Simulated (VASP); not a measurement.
# LaAs (Pm-3m) in VASP: vibrations by perturbation theory with PBEsol

Aim: the vibrations by perturbation theory of LaAs with PBEsol.

Everything below comes from runs of VASP 6.6.1. Logs are shortened: lines on timing, memory, paths and dates and some standing lists are left out, and cuts for length are marked.

**1. The cell of the first run**

It takes space group Pm-3m (No. 221, cubic). The conventional cell has a = 3.685 Å, b = 3.685 Å, c = 3.685 Å, α = 90.00°, β = 90.00°, γ = 90.00°. Within 4.2 Å of La (site symmetry m-3m) lie 8 As at 3.19 Å and 6 La at 3.69 Å. Within 4.2 Å of As (site symmetry m-3m) lie 8 La at 3.19 Å and 6 As at 3.69 Å.

**2. Vibrations by perturbation theory, PBEsol**

INCAR reads:

```
PREC = Accurate
ENCUT = 520
EDIFF = 1E-8
ISMEAR = 0
SIGMA = 0.15
LREAL = False
LASPH = True
NELM = 80
ALGO = Normal
ISIF = 2
LWAVE = False
LCHARG = True
GGA = PS
IBRION = 8
NSW = 1
```

KPOINTS reads:

```
regular mesh
0
Gamma
  10 10 10
```

POSCAR reads:

```
LaAs
1.0
    3.6852614694      0.0000000000      0.0000000000
    0.0000000000      3.6852614694      0.0000000000
    0.0000000000      0.0000000000      3.6852614694
La As
1 1
Direct
    0.0000000000      0.0000000000      0.0000000000
    0.5000000000      0.5000000000      0.5000000000
```

Potentials or basis: VASP PAW PBE potentials, release 64 (La, As).

The run is started by

```
$ cat potpaw_PBE.64/La/POTCAR potpaw_PBE.64/As/POTCAR > POTCAR
$ mpirun -np 1 vasp_std > vasp.out
```

OUTCAR:

```text
PREC = Accurate
   ENCUT = 520
   EDIFF = 1E-8
   ISMEAR = 0
   LREAL = False
   LASPH = True
   NELM = 80
   ISIF = 2
   GGA = PS
   IBRION = 8
   NSW = 1

 ion  position               nearest neighbor table
   1  0.000  0.000  0.000-   2 3.19   2 3.19   2 3.19   2 3.19   2 3.19   2 3.19   2 3.19   2 3.19

   2  0.500  0.500  0.500-   1 3.19   1 3.19   1 3.19   1 3.19   1 3.19   1 3.19   1 3.19   1 3.19

  LATTYP: Found a simple cubic cell.
 ALAT       =     3.6852614694

  Lattice vectors:

 A1 = (   3.6852614694,   0.0000000000,   0.0000000000)
 A2 = (   0.0000000000,   3.6852614694,   0.0000000000)
 A3 = (   0.0000000000,   0.0000000000,   3.6852614694)

Analysis of symmetry for initial positions (statically):
=====================================================================
 Subroutine PRICEL returns:
 Original cell was already a primitive cell.

 Routine SETGRP: Setting up the symmetry group for a
 simple cubic supercell.

 Subroutine GETGRP returns: Found 48 space group operations
 (whereof 48 operations were pure point group operations)
 out of a pool of 48 trial point group operations.

The static configuration has the point symmetry O_h .

Analysis of symmetry for dynamics (positions and initial velocities):
=====================================================================
 Subroutine PRICEL returns:
 Original cell was already a primitive cell.

 Routine SETGRP: Setting up the symmetry group for a
 simple cubic supercell.

 Subroutine GETGRP returns: Found 48 space group operations
 (whereof 48 operations were pure point group operations)
 out of a pool of 48 trial point group operations.

The dynamic configuration has the point symmetry O_h .

 Subroutine INISYM returns: Found 48 space group operations
 (whereof 48 operations are pure point group operations),
 and found     1 'primitive' translations

----------------------------------------------------------------------------------------

                                     Primitive cell

  volume of cell :      50.0501

  direct lattice vectors                    reciprocal lattice vectors
     3.685261469  0.000000000  0.000000000     0.271351167  0.000000000  0.000000000
     0.000000000  3.685261469  0.000000000     0.000000000  0.271351167  0.000000000
     0.000000000  0.000000000  3.685261469     0.000000000  0.000000000  0.271351167

  length of vectors
     3.685261469  3.685261469  3.685261469     0.271351167  0.271351167  0.271351167

  position of ions in fractional coordinates (direct lattice)
     0.000000000  0.000000000  0.000000000
     0.500000000  0.500000000  0.500000000

  ion indices of the primitive-cell ions
   primitive index   ion index
                 1           1
                 2           2

----------------------------------------------------------------------------------------

 KPOINTS: regular mesh

Automatic generation of k-mesh.
 Grid dimensions read from file:
 generate k-points for:   10   10   10

 Generating k-lattice:

  Cartesian coordinates                     Fractional coordinates (reciprocal lattice)
     0.027135117  0.000000000  0.000000000     0.100000000  0.000000000  0.000000000
     0.000000000  0.027135117  0.000000000     0.000000000  0.100000000  0.000000000
     0.000000000  0.000000000  0.027135117     0.000000000  0.000000000  0.100000000

  Length of vectors
     0.027135117  0.027135117  0.027135117

  Shift w.r.t. Gamma in fractional coordinates (k-lattice)
     0.000000000  0.000000000  0.000000000

[... 84 lines left out ...]
  volume of cell :       50.05
 maximum number of plane-waves:      1376
 NGX is ok and might be reduce to    28
   NGX = 13   NGY = 13   NGZ = 13

--------------------------------------- Ionic step        1  -------------------------------------------

 number of electron      15.9999999 magnetization

 Free energy of the ion-electron system (eV)
  ---------------------------------------------------
  ext. energy  EPLUGINS =         0.00000000
  ---------------------------------------------------
  free energy    TOTEN  =       -12.90621566 eV

  energy without entropy =      -12.89566503  energy(sigma->0) =      -12.90094034

 E-fermi :   7.9709     XC(G=0): -10.5348

 val. band max:        7.9606708357   @ k =   0.2000   0.1000   0.0000
 cond. band min:       8.0397350993   @ k =   0.3000   0.1000   0.0000
 fundamental gap:      0.0790642636
 Fermi energy:         7.9708720112

 k-point     1 :       0.0000    0.0000    0.0000
  band No.  band energies     occupation
      1     -24.5865      2.00000
      2      -7.9383      2.00000
      3      -7.9383      2.00000
      4      -7.9383      2.00000
      5      -2.8081      2.00000
      6       7.1156      2.00000
      7       7.1156      2.00000
      8       8.2584      0.00672
      9       8.2584      0.00672
     10       8.2584      0.00672
     11      10.2878      0.00000
     12      10.2878      0.00000
[... 331 lines left out ...]
 k-point    24 :       0.3000    0.1000    0.1000
  band No.  band energies     occupation
      1     -24.5126      2.00000
      2      -8.6831      2.00000
      3      -7.9723      2.00000
      4      -7.9421      2.00000
      5      -1.7470      2.00000
      6       5.0363      2.00000
      7       6.7938      2.00000
      8       7.4687      2.00000
      9       8.2545      0.00749
     10       9.6981      0.00000
     11      10.1336      0.00000
     12      10.1823      0.00000

 [... further k-points ...]

------------------------ aborting loop because EDIFF is reached ----------------------------------------

  FORCE on cell =-STRESS in cart. coord.  units (eV):
  Direction    XX          YY          ZZ          XY          YZ          ZX
  --------------------------------------------------------------------------------------
  -------------------------------------------------------------------------------------
  Total        0.0211148      0.0211148      0.0211148     -0.0000000     -0.0000000     -0.0000000
  in kB        0.6759151      0.6759151      0.6759151     -0.0000000     -0.0000000     -0.0000000
  external PRESSURE =       0.6759151 kB  Pullay stress =       0.0000000 kB

 VOLUME and BASIS-vectors are now :
 -----------------------------------------------------------------------------
  energy-cutoff  :      520.00
  volume of cell :       50.05
      direct lattice vectors                 reciprocal lattice vectors
     3.685261469  0.000000000  0.000000000     0.271351167  0.000000000  0.000000000
     0.000000000  3.685261469  0.000000000     0.000000000  0.271351167  0.000000000
     0.000000000  0.000000000  3.685261469     0.000000000  0.000000000  0.271351167

 POSITION                                       TOTAL-FORCE (eV/Angst)
 -----------------------------------------------------------------------------------
      0.00000      0.00000      0.00000         0.000000      0.000000      0.000000
      1.84263      1.84263      1.84263         0.000000      0.000000      0.000000
 -----------------------------------------------------------------------------------
    total drift:                                0.000000      0.000000      0.000000

  FREE ENERGIE OF THE ION-ELECTRON SYSTEM (eV)
  ---------------------------------------------------
  free  energy   TOTEN  =       -12.9062156608 eV

  energy  without entropy=      -12.8956650291  energy(sigma->0) =      -12.90094034

[... ionic steps 2 to 3 ...]

--------------------------------------- Ionic step        4  -------------------------------------------

------------------------ aborting loop because EDIFF is reached ----------------------------------------

[... ionic steps 5 to 6 ...]

--------------------------------------- Ionic step        7  -------------------------------------------

 Free energy of the ion-electron system (eV)
  ---------------------------------------------------
  ---------------------------------------------------
  free energy    TOTEN  =        -0.04647623 eV

  energy without entropy =       -0.04647623

------------------------ aborting loop because EDIFF is reached ----------------------------------------

 INTERNAL STRAIN TENSOR  FOR ION    2  DIRECTION 1   (eV/Angst):
 -----------------------------------------------------------------------------
     0.02471 -0.00000  0.00000
    -0.00000 -0.00181  0.00000
    -0.00000  0.00000 -0.00181

 INTERNAL STRAIN TENSOR FOR ION    2 for displacements in x,y,z  (eV/Angst):
          X           Y           Z          XY          YZ          ZX
  --------------------------------------------------------------------------------
  x     0.00000     0.00000     0.00000     0.00000     0.00000     0.00000
  y     0.00000     0.00000     0.00000     0.00000     0.00000     0.00000
  z     0.00000     0.00000     0.00000     0.00000     0.00000     0.00000

 SECOND DERIVATIVES (NOT SYMMETRIZED)
 ------------------------------------
               1X          1Y          1Z          2X          2Y          2Z
  1X    -1.608382    0.000000    0.000000    1.608382   -0.000000   -0.000000
  1Y     0.000000   -1.608382    0.000000   -0.000000    1.608382   -0.000000
  1Z     0.000000    0.000000   -1.608382    0.000000   -0.000000    1.608382
  2X     1.589182    0.000000    0.000000   -1.589182   -0.000000    0.000000
  2Y     0.000000    1.589182   -0.000000   -0.000000   -1.589182    0.000000
  2Z    -0.000000   -0.000000    1.589182    0.000000    0.000000   -1.589182

 Eigenvectors and eigenvalues of the dynamical matrix
 ----------------------------------------------------

   1 f  =    2.830916 THz    17.787171 2PiTHz   94.429199 cm-1    11.707723 meV
             X         Y         Z           dx          dy          dz
      0.000000  0.000000  0.000000    -0.594252   -0.000000   -0.000000
      1.842631  1.842631  1.842631     0.804279    0.000000    0.000000
[... 21 lines left out ...]
   6 f/i=    0.008125 THz     0.051048 2PiTHz    0.271008 cm-1     0.033601 meV
             X         Y         Z           dx          dy          dz
      0.000000  0.000000  0.000000    -0.000000   -0.000000    0.804279
      1.842631  1.842631  1.842631     0.000000    0.000000    0.594252

--------------------------------------------------------------------------------------------------------

 ELASTIC MODULI CONTR FROM IONIC RELAXATION (kBar)
 Direction    XX          YY          ZZ          XY          YZ          ZX
 --------------------------------------------------------------------------------
 XX           0.0000      0.0000      0.0000      0.0000      0.0000      0.0000
 YY           0.0000      0.0000      0.0000      0.0000      0.0000      0.0000
 ZZ           0.0000      0.0000      0.0000      0.0000      0.0000      0.0000
 XY           0.0000      0.0000      0.0000      0.0000      0.0000      0.0000
 YZ           0.0000      0.0000      0.0000      0.0000      0.0000      0.0000
 ZX           0.0000      0.0000      0.0000      0.0000      0.0000      0.0000
 --------------------------------------------------------------------------------
```

Run time: 10 min. Hardware: 1 thread of AMD EPYC 7R43 (Zen 3), shared host; peak memory 0.35 GiB.

What came out:

```
Highest phonon frequency at Γ : 94 cm⁻¹
```

Phonon frequencies in cm⁻¹ (negative: imaginary):
| q point | frequencies |
| --- | --- |
| (0.000, 0.000, 0.000) | 0 0 0 94 94 94 |

Caveat: the PAW data sets were made with another functional, which shifts forces and pressure a little; spin-orbit coupling is left out, which moves the levels of the heavy elements.
